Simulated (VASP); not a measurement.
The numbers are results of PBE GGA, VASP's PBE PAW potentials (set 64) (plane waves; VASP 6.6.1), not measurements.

VASP input:

File POSCAR:
```
TiN
1
    0.0000000000     2.1026000000     2.1026000000
    2.1026000000     0.0000000000     2.1026000000
    2.1026000000     2.1026000000     0.0000000000
Ti N
1 1
Direct
  0.0000000000   0.0000000000   0.0000000000
  0.5000000000   0.5000000000   0.5000000000
```

KPOINTS:
```
Automatic mesh
0
gamma
11 11 11
```

INCAR:
```
! general
SYSTEM   =  TiN
PREC     =  Accurate
ENCUT    =  400
LREAL    =  .False.   ! projection in real space or not
LASPH    =  .True.   ! aspherical one-centre terms

! electronic loop
EDIFF    =  1E-6
NELM     =  100   ! most electronic steps
ALGO     =  Normal   ! blocked Davidson
LMAXMIX  =  4

! smearing
ISMEAR   =  -1   ! Fermi-Dirac
SIGMA    =  0.03   ! width (eV)

! functional
GGA      =  PE   ! PBE

! ions
ISIF     =  2   ! forces and stress, cell fixed

! output
LWAVE    =  .False.
LCHARG   =  .False.
```

POTCAR, in this order: Ti_sv N (PBE.64 set). Program: vasp_std.

The run wrote:

OSZICAR:
```
       N       E                     dE             d eps       ncg     rms          rms(c)
DAV:   1     0.128130165063E+03    0.12813E+03   -0.77077E+03  1348   0.143E+03
DAV:   2    -0.137795564972E+02   -0.14191E+03   -0.13648E+03  1432   0.384E+02
DAV:   3    -0.242215038841E+02   -0.10442E+02   -0.10107E+02  1604   0.106E+02
DAV:   4    -0.247022266602E+02   -0.48072E+00   -0.47964E+00  1844   0.219E+01
DAV:   5    -0.247182687678E+02   -0.16042E-01   -0.16041E-01  1780   0.329E+00    0.190E+01
DAV:   6    -0.198947402056E+02    0.48235E+01   -0.30753E+01  1624   0.711E+01    0.687E+00
DAV:   7    -0.196320341359E+02    0.26271E+00   -0.30363E+00  1592   0.226E+01    0.511E+00
DAV:   8    -0.196892323044E+02   -0.57198E-01   -0.93241E-01  1476   0.141E+01    0.355E+00
DAV:   9    -0.196074831007E+02    0.81749E-01   -0.22135E-01  1456   0.730E+00    0.101E+00
DAV:  10    -0.196047272262E+02    0.27559E-02   -0.56039E-02  1488   0.353E+00    0.481E-01
DAV:  11    -0.196036035190E+02    0.11237E-02   -0.56182E-03  1536   0.103E+00    0.126E-01
DAV:  12    -0.196035463040E+02    0.57215E-04   -0.90591E-04  1808   0.473E-01    0.421E-02
DAV:  13    -0.196035332874E+02    0.13017E-04   -0.14816E-04  1648   0.177E-01    0.133E-02
DAV:  14    -0.196035337121E+02   -0.42472E-06   -0.65549E-06  1568   0.309E-02
   1 F= -.19603534E+02 E0= -.19601383E+02  d E =-.430081E-02
```

### OUTCAR
```
------------------------ aborting loop because EDIFF is reached ----------------------------------------
  FORCE on cell =-STRESS in cart. coord.  units (eV):
  Direction    XX          YY          ZZ          XY          YZ          ZX
  --------------------------------------------------------------------------------------
  Total        0.5410387      0.5410387      0.5410387     -0.0000000     -0.0000000      0.0000000
  in kB       46.6271611     46.6271611     46.6271611     -0.0000000     -0.0000000      0.0000000
  external PRESSURE =      46.6271611 kB  Pullay stress =       0.0000000 kB
  volume of cell :       18.59
      direct lattice vectors                 reciprocal lattice vectors
     0.000000000  2.102600000  2.102600000    -0.237800818  0.237800818  0.237800818
     2.102600000  0.000000000  2.102600000     0.237800818 -0.237800818  0.237800818
     2.102600000  2.102600000  0.000000000     0.237800818  0.237800818 -0.237800818
 POSITION                                       TOTAL-FORCE (eV/Angst)
 -----------------------------------------------------------------------------------
      0.00000      0.00000      0.00000         0.000000      0.000000      0.000000
      2.10260      2.10260      2.10260         0.000000      0.000000     -0.000000
 -----------------------------------------------------------------------------------
    total drift:                                0.000000     -0.000000      0.000000
  FREE ENERGIE OF THE ION-ELECTRON SYSTEM (eV)
  ---------------------------------------------------
  free  energy   TOTEN  =       -19.6035337121 eV

  energy  without entropy=      -19.5992329012  energy(sigma->0) =      -19.60138331
```
(Selected blocks of OUTCAR.)

At this cut-off the stress carries a Pulay error, which pulls relaxed volumes low.

The structure comes from a computed database's TiN entry; how it stands against other phases isn't given here. The cell was not relaxed at this level. The run is one of a series of settings (SIGMA = 0.03, KPOINTS 11×11×11 Γ-centred mesh against the base run), some of them coarse on purpose. The electron count is odd and the run is not spin-polarised, which forces a metal.
